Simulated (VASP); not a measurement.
# LuC2 (P6/mmm) in VASP: single point with PBEsol

Aim: the single point of LuC2 with PBEsol.

All numbers are computed with VASP 6.6.1; they aren't measurements. Logs are shortened: lines on timing, memory, paths and dates and some standing lists are left out, and cuts for length are marked.

**1. The cell of the first run**

The structure is hexagonal, space group P6/mmm (No. 191). Conventional cell: a = 3.047 Å, b = 3.047 Å, c = 3.545 Å, α = 90.00°, β = 90.00°, γ = 120.00°. Lu (site symmetry 6/mmm) has 12 C at 2.50 Å and 6 Lu at 3.05 Å within 3.3 Å. C (site symmetry -6m2) has 3 C at 1.76 Å within 2.3 Å.

**2. Single point, PBEsol**

INCAR reads:

```
ALGO = Normal ; EDIFF = 1E-6
ENCUT = 600 ; GGA = PS
GGA_COMPAT = False ; ISIF = 2
ISMEAR = 0 ; LASPH = True
LCHARG = True ; LELF = True
LREAL = False ; LVHAR = True
LWAVE = False ; NBANDS = 24
NELM = 120 ; PREC = Accurate
SIGMA = 0.1
```

KPOINTS reads:

```
k-points
0
Gamma
  8 8 6
```

POSCAR reads:

```
LuC2
1.0
    3.0467049276      0.0000000000      0.0000000000
   -1.5233524638      2.6385238651      0.0000000000
    0.0000000000      0.0000000000      3.5449099036
Lu C
1 2
Direct
    0.0000000000      0.0000000000      0.0000000000
    0.3333333333      0.6666666667      0.5000000000
    0.6666666667      0.3333333333      0.5000000000
```

Potentials or basis: VASP PAW PBE potentials, release 64 (Lu, C).

Run with:

```bash
cat potpaw_PBE.64/Lu/POTCAR potpaw_PBE.64/C/POTCAR > POTCAR
mpirun -np 1 vasp_std > vasp.out
```

OUTCAR:

```text
EDIFF = 1E-6
   ENCUT = 600
   GGA = PS
   ISIF = 2
   ISMEAR = 0
   LASPH = True
   LREAL = False
   NELM = 120
   PREC = Accurate

 ion  position               nearest neighbor table
   1  0.000  0.000  0.000-   2 2.50   3 2.50   2 2.50   3 2.50   2 2.50   2 2.50   3 2.50   3 2.50
                             3 2.50   3 2.50   2 2.50   2 2.50
   2  0.333  0.667  0.500-   3 1.76   3 1.76   3 1.76   1 2.50   1 2.50   1 2.50   1 2.50   1 2.50
                             1 2.50
   3  0.667  0.333  0.500-   2 1.76   2 1.76   2 1.76   1 2.50   1 2.50   1 2.50   1 2.50   1 2.50
                             1 2.50

  LATTYP: Found a hexagonal cell.
 ALAT       =     3.0467049276
 C/A-ratio  =     1.1635225556

  Lattice vectors:

 A1 = (   3.0467049276,   0.0000000000,   0.0000000000)
 A2 = (  -1.5233524638,   2.6385238651,   0.0000000000)
 A3 = (   0.0000000000,   0.0000000000,   3.5449099036)

Analysis of symmetry for initial positions (statically):
=====================================================================
 Subroutine PRICEL returns:
 Original cell was already a primitive cell.

 Routine SETGRP: Setting up the symmetry group for a
 hexagonal supercell.

 Subroutine GETGRP returns: Found 24 space group operations
 (whereof 24 operations were pure point group operations)
 out of a pool of 24 trial point group operations.

The static configuration has the point symmetry D_6h.

Analysis of symmetry for dynamics (positions and initial velocities):
=====================================================================
 Subroutine PRICEL returns:
 Original cell was already a primitive cell.

 Routine SETGRP: Setting up the symmetry group for a
 hexagonal supercell.

 Subroutine GETGRP returns: Found 24 space group operations
 (whereof 24 operations were pure point group operations)
 out of a pool of 24 trial point group operations.

The dynamic configuration has the point symmetry D_6h.

 Subroutine INISYM returns: Found 24 space group operations
 (whereof 24 operations are pure point group operations),
 and found     1 'primitive' translations

----------------------------------------------------------------------------------------

                                     Primitive cell

  volume of cell :      28.4968

  direct lattice vectors                    reciprocal lattice vectors
     3.046704928  0.000000000  0.000000000     0.328223449  0.189499897  0.000000000
    -1.523352464  2.638523865  0.000000000     0.000000000  0.378999793  0.000000000
     0.000000000  0.000000000  3.544909904     0.000000000  0.000000000  0.282094617

  length of vectors
     3.046704928  3.046704928  3.544909904     0.378999793  0.378999793  0.282094617

  position of ions in fractional coordinates (direct lattice)
     0.000000000  0.000000000  0.000000000
     0.333333333  0.666666667  0.500000000
     0.666666667  0.333333333  0.500000000

  ion indices of the primitive-cell ions
   primitive index   ion index
                 1           1
                 2           2
                 3           3

----------------------------------------------------------------------------------------

 KPOINTS: k-points

Automatic generation of k-mesh.
 Grid dimensions read from file:
 generate k-points for:    8    8    6

 Generating k-lattice:

  Cartesian coordinates                     Fractional coordinates (reciprocal lattice)
     0.041027931  0.023687487  0.000000000     0.125000000 -0.000000000  0.000000000
     0.000000000  0.047374974  0.000000000     0.000000000  0.125000000  0.000000000
     0.000000000  0.000000000  0.047015769     0.000000000  0.000000000  0.166666667

  Length of vectors
     0.047374974  0.047374974  0.047015769

  Shift w.r.t. Gamma in fractional coordinates (k-lattice)
     0.000000000  0.000000000  0.000000000

 Subroutine IBZKPT returns following result:
 ===========================================

 Found     40 irreducible k-points:

 Following reciprocal coordinates:
            Coordinates               Weight
  0.000000  0.000000  0.000000      1.000000
  0.125000 -0.000000  0.000000      6.000000
  0.250000 -0.000000  0.000000      6.000000
  0.375000  0.000000  0.000000      6.000000
  0.500000 -0.000000  0.000000      3.000000
  0.125000  0.125000  0.000000      6.000000
[... 16 lines left out ...]
  0.250000 -0.000000  0.333333     12.000000
  0.375000  0.000000  0.333333     12.000000
 [... further k-points ...]
   k-points           NKPTS =     40   k-points in BZ     NKDIM =     40   number of bands    NBANDS=     24
   number of dos      NEDOS =    301   number of ions     NIONS =      3
   total plane-waves  NPLWV =  16128
   dimension x,y,z NGX =    24 NGY =   24 NGZ =   28
   dimension x,y,z NGXF=    48 NGYF=   48 NGZF=   56
   ions per type =               1   2
   NGX,Y,Z   is equivalent  to a cutoff of  13.10, 13.10, 13.13 a.u.
   NGXF,Y,Z  is equivalent  to a cutoff of  26.19, 26.19, 26.26 a.u.
 SYSTEM =  unknown system
   PREC   = accura    normal or accurate (medium, high low for compatibility)
   ISTART =      0    job   : 0-new  1-cont  2-samecut
   ICHARG =      2    charge: 1-file 2-atom 10-const
   ISPIN  =      1    spin polarized calculation?
   LNONCOLLINEAR =      F non collinear calculations
   LSORBIT =      F    spin-orbit coupling
   LASPH  =      T    aspherical Exc in radial PAW
   ENCUT  =  600.0 eV  44.10 Ry    6.64 a.u.   6.09  6.09  7.08*2*pi/ulx,y,z
   NELM   =    120;   NELMIN=  2; NELMDL= -5     # of ELM steps
   EDIFF  = 0.1E-05   stopping-criterion for ELM
   LREAL  =      F    real-space projection
   EDIFFG = 0.1E-04   stopping-criterion for IOM
   NSW    =      0    number of steps for IOM
   IBRION =     -1    ionic relax: 0-MD 1-quasi-New 2-CG
   NFREE  =      0    steps in history (QN), initial steepest desc. (CG)
   ISIF   =      2    stress and relaxation
   ISYM   =      2    0-nonsym 1-usesym 2-fastsym
   POTIM  = 0.5000    time-step for ionic-motion
   TEBEG  =    0.0;   TEEND  =   0.0 temperature during run
   PSTRESS=    0.0 pullay stress
   NELECT =      33.0000    total number of electrons
   NUPDOWN=      -1.0000    fix difference up-down
   EMIN   =  10.00;   EMAX   =-10.00  energy-range for DOS
   EFERMI =   0.00;   METHOD = LEGACY
   ISMEAR =     0;   SIGMA  =   0.10  broadening in eV -4-tet -1-fermi 0-gaus
   EFERMI_NEDOS =   21; number of points for ismear=-14 and -15
   IALGO  =     38    algorithm
   IMIX   =      4    mixing-type and parameters
     AMIX     =   0.40;   BMIX     =  1.00
     AMIX_MAG =   1.60;   BMIX_MAG =  1.00
  volume/ion in A,a.u.               =       9.50        64.10
  Fermi-wavevector in a.u.,A,eV,Ry     =   1.719151  3.248724 40.211733  2.955479
  Thomas-Fermi vector in A             =   2.795831
   LORBIT       =      0    0 simple, 1 ext, 2 COOP (PROOUT), +10 PAW based schemes
   GGA     = PS    functional components
   LHFCALC =     F    Hartree Fock is set to
   AEXX    =    0.0000 exact exchange contribution
   IVDW    =     0    specifies the selected vdW correction
   LEPSILON=     F    determine dielectric tensor
   LRPA    =     F    only Hartree local field effects (RPA)
 non-spin polarized calculation
 Gauss-broadening in eV      SIGMA  =   0.10
  energy-cutoff  :      600.00
  volume of cell :       28.50
 maximum number of plane-waves:       964
   NGX = 13   NGY = 13   NGZ = 15

 number of electron      33.0000013 magnetization

 Free energy of the ion-electron system (eV)
  ---------------------------------------------------
  ext. energy  EPLUGINS =         0.00000000
  ---------------------------------------------------
  free energy    TOTEN  =       -22.36371974 eV

  energy without entropy =      -22.36183934  energy(sigma->0) =      -22.36277954

 E-fermi :   7.7877     XC(G=0): -13.8029

 val. band max:        7.7215659274   @ k =   0.5000  -0.0000   0.5000
 cond. band min:       7.8338487888   @ k =   0.0000   0.0000   0.3333
 fundamental gap:      0.1122828614
 Fermi energy:         7.7877316495

 k-point     1 :       0.0000    0.0000    0.0000
  band No.  band energies     occupation
      1     -48.3837      2.00000
      2     -19.3490      2.00000
      3     -18.5777      2.00000
      4     -18.5777      2.00000
      5     -10.4757      2.00000
      6       1.7539      2.00000
[... 16 lines left out ...]
     23      13.3068      0.00000
     24      13.3068      0.00000

 k-point     2 :       0.1250   -0.0000    0.0000
  band No.  band energies     occupation
      1     -48.3677      2.00000
      2     -19.3069      2.00000
      3     -18.8197      2.00000
      4     -18.6258      2.00000
      5     -10.1200      2.00000
      6       0.5805      2.00000
[... 16 lines left out ...]
     23      12.9784      0.00000
     24      13.6036      0.00000

 k-point     3 :       0.2500   -0.0000    0.0000
  band No.  band energies     occupation
      1     -48.3288      2.00000
      2     -19.3550      2.00000
      3     -19.2040      2.00000
      4     -18.7399      2.00000
      5      -9.1623      2.00000
      6      -1.6956      2.00000
[... 16 lines left out ...]
     23      14.7387      0.00000
     24      14.9064      0.00000

 k-point     4 :       0.3750    0.0000    0.0000
  band No.  band energies     occupation
      1     -48.2895      2.00000
      2     -19.8374      2.00000
      3     -19.0987      2.00000
      4     -18.8513      2.00000
      5      -7.7771      2.00000
      6      -3.9270      2.00000
[... 16 lines left out ...]
     23      16.3526      0.00000
     24      16.7037      0.00000

 k-point     5 :       0.5000   -0.0000    0.0000
  band No.  band energies     occupation
      1     -48.2732      2.00000
      2     -20.0250      2.00000
      3     -19.0544      2.00000
      4     -18.8967      2.00000
      5      -6.3574      2.00000
      6      -5.6340      2.00000
[... 16 lines left out ...]
     23      16.9739      0.00000
     24      17.7314      0.00000

 k-point     6 :       0.1250    0.1250    0.0000
  band No.  band energies     occupation
      1     -48.3402      2.00000
      2     -19.2344      2.00000
      3     -19.1792      2.00000
      4     -18.7345      2.00000
      5      -9.4654      2.00000
      6      -0.9222      2.00000
[... 16 lines left out ...]
     23      13.3686      0.00000
     24      13.7992      0.00000
[... 379 lines left out ...]
 k-point    21 :       0.0000    0.0000    0.3333
  band No.  band energies     occupation
      1     -48.3756      2.00000
      2     -19.8102      2.00000
      3     -18.5558      2.00000
      4     -18.5558      2.00000
      5      -9.0659      2.00000
      6      -0.9417      2.00000
[... 16 lines left out ...]
     23      17.3223      0.00000
     24      17.3230      0.00000

 k-point    22 :       0.1250   -0.0000    0.3333
  band No.  band energies     occupation
      1     -48.3597      2.00000
      2     -19.7450      2.00000
      3     -18.7786      2.00000
      4     -18.6016      2.00000
      5      -8.8906      2.00000
      6      -0.5741      2.00000
[... 16 lines left out ...]
     23      15.8389      0.00000
     24      17.0733      0.00000

 k-point    23 :       0.2500   -0.0000    0.3333
  band No.  band energies     occupation
      1     -48.3211      2.00000
      2     -19.5865      2.00000
      3     -19.2781      2.00000
      4     -18.7102      2.00000
      5      -8.4096      2.00000
      6      -1.6741      2.00000
[... 16 lines left out ...]
     23      14.6234      0.00000
     24      16.5080      0.00000

 k-point    24 :       0.3750    0.0000    0.3333
  band No.  band energies     occupation
      1     -48.2823      2.00000
      2     -19.7514      2.00000
      3     -19.4066      2.00000
      4     -18.8164      2.00000
      5      -7.7153      2.00000
      6      -3.6675      2.00000
[... 16 lines left out ...]
     23      15.3048      0.00000
     24      16.0451      0.00000

 [... further k-points ...]

------------------------ aborting loop because EDIFF is reached ----------------------------------------

  FORCE on cell =-STRESS in cart. coord.  units (eV):
  Direction    XX          YY          ZZ          XY          YZ          ZX
  --------------------------------------------------------------------------------------
  -------------------------------------------------------------------------------------
  Total        0.1138891      0.1138891      0.3342015      0.0000000      0.0000000      0.0000000
  in kB        6.4031841      6.4031841     18.7898109      0.0000000      0.0000000      0.0000000
  external PRESSURE =      10.5320597 kB  Pullay stress =       0.0000000 kB

 VOLUME and BASIS-vectors are now :
 -----------------------------------------------------------------------------
  energy-cutoff  :      600.00
  volume of cell :       28.50
      direct lattice vectors                 reciprocal lattice vectors
     3.046704928  0.000000000  0.000000000     0.328223449  0.189499897  0.000000000
    -1.523352464  2.638523865  0.000000000     0.000000000  0.378999793  0.000000000
     0.000000000  0.000000000  3.544909904     0.000000000  0.000000000  0.282094617

 POSITION                                       TOTAL-FORCE (eV/Angst)
 -----------------------------------------------------------------------------------
      0.00000      0.00000      0.00000        -0.000000      0.000000     -0.000000
     -0.00000      1.75902      1.77245        -0.000000     -0.000000     -0.000000
      1.52335      0.87951      1.77245         0.000000     -0.000000      0.000000
 -----------------------------------------------------------------------------------
    total drift:                               -0.000000      0.000000     -0.000000

  FREE ENERGIE OF THE ION-ELECTRON SYSTEM (eV)
  ---------------------------------------------------
  free  energy   TOTEN  =       -22.3637197409 eV

  energy  without entropy=      -22.3618393388  energy(sigma->0) =      -22.36277954
```

It took 41 s on 1 thread of Intel Xeon (Emerald Rapids), shared host; peak memory 0.17 GiB.

What came out:

```
Free energy            : -22.3637 eV
Pressure               : 1.1 GPa
Band gap on the k mesh : zero (an odd number of electrons rules out a gap without spin polarisation)
```

Levels at points of the mesh, in eV from the Fermi level:
```csv
k point,band 14,band 15,band 16,band 17,band 18,band 19,band 20,band 21
"(0.00, 0.00, 0.00)",-4.87,-4.47,-3.18,-1.12,2.28,2.28,3.22,3.97
"(0.50, 0.00, 0.00)",-4.93,-4.69,-3.74,-0.83,2.31,3.72,5.95,6.46
"(0.00, 0.00, 0.50)",-4.27,-4.27,-0.77,-0.40,-0.40,1.29,1.81,1.81
"(0.50, 0.00, 0.50)",-4.97,-4.94,-4.11,-0.07,4.07,5.92,7.36,8.17
```

Caveat: the PAW data sets were made with another functional, which shifts forces and pressure a little; spin-orbit coupling is left out, which moves the levels of the heavy elements; an odd number of electrons without spin polarisation forces a metal; a magnetic or distorted state may lie lower.

The gap in the log of VASP goes by the Fermi energy; the results here count the filled bands.